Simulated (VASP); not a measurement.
```
Fe
1.0
   -1.42068     1.40085     1.47364
    1.42068    -1.40085     1.47364
    1.42068     1.40085    -1.47364
Fe
1
Direct
  0.00000   0.00000   0.00000
```
Starting moments (μB, in the order of the record's atoms Fe): 2.5.

The base run (VASP): PBE GGA, plane waves, VASP's PBE PAW potentials (set 64). Settings: 400 eV cut-off, 16×16×16 Γ-centred mesh, first-order Methfessel-Paxton smearing of 0.10 eV, potentials Fe.

One setting is varied; ΔE counts from the base run. The base run took about 20 core-seconds. Times come from single runs on busy shared machines, so they are rough: good to a factor of about 2.

Pressures at a finite cut-off, here 400 eV, hold a Pulay part, which wasn't tested here.

```csv
setting,cost over the base run,electronic steps,bands,ΔE (meV/atom),pressure (GPa)
"ISPIN = 1, the spin start removed",about 1/3,11,8,556.2,-24.34
MAGMOM = 0,within a factor of 2,14,8,556.2,-24.25
NUPDOWN = 1,within a factor of 2,14,9,334.4,-19.87
NUPDOWN = 2,within a factor of 2,14,9,21.9,-10.31
MAGMOM = 4.5,within a factor of 2,13,10,0.0,-5.73
MAGMOM = 0.5,within a factor of 2,17,8,0.0,-5.72
base run,reference,15,9,0.0,-5.74
NUPDOWN = 0,within a factor of 2,18,9,556.2,-24.24
```

Left out are runs that failed, have no time on record or changed the cell.

The compound is Fe in the bcc structure. The cell was not relaxed at this level, it is distorted from the ideal structure.
